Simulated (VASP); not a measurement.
Given:

```yaml
crystal:
  lattice:
    - [3.57256, 0.00000, 0.00000]
    - [0.00000, 3.57256, 0.00000]
    - [0.00000, 0.00000, 3.57256]
  atoms:
    - { symbol: Fe, position: [0.00000, 0.00000, 0.00000], spin: 3.2 }
    - { symbol: Ni, position: [0.00000, 0.50000, 0.50000], spin: 0.7 }
    - { symbol: Ni, position: [0.50000, 0.00000, 0.50000], spin: 0.7 }
    - { symbol: Ni, position: [0.50000, 0.50000, 0.00000], spin: 0.7 }
```

These are r2SCAN+rVV10, VASP's PBE PAW potentials (set 64) (plane waves; VASP) values and carry that method's errors. Numerical set-up: 520 eV cut-off, 9×9×9 Γ-centred mesh, first-order Methfessel-Paxton smearing of 0.10 eV, potentials Fe Ni.

**Question.** The job: Ni3Fe (L1_2), 4 atoms, r2SCAN+rVV10, static run, 520 eV, 9×9×9 Γ-centred mesh. Roughly how much core time does it take on a busy server core?

**Answer.** About 5 core-minutes (one run on a shared machine, a rough figure). It had 35 irreducible k-points, 26 bands, up to 1245 plane waves and 20 electronic steps.

The compound is Ni3Fe in the L1_2 structure. This cell is one point of a volume scan, at 1.06 of the reference volume.
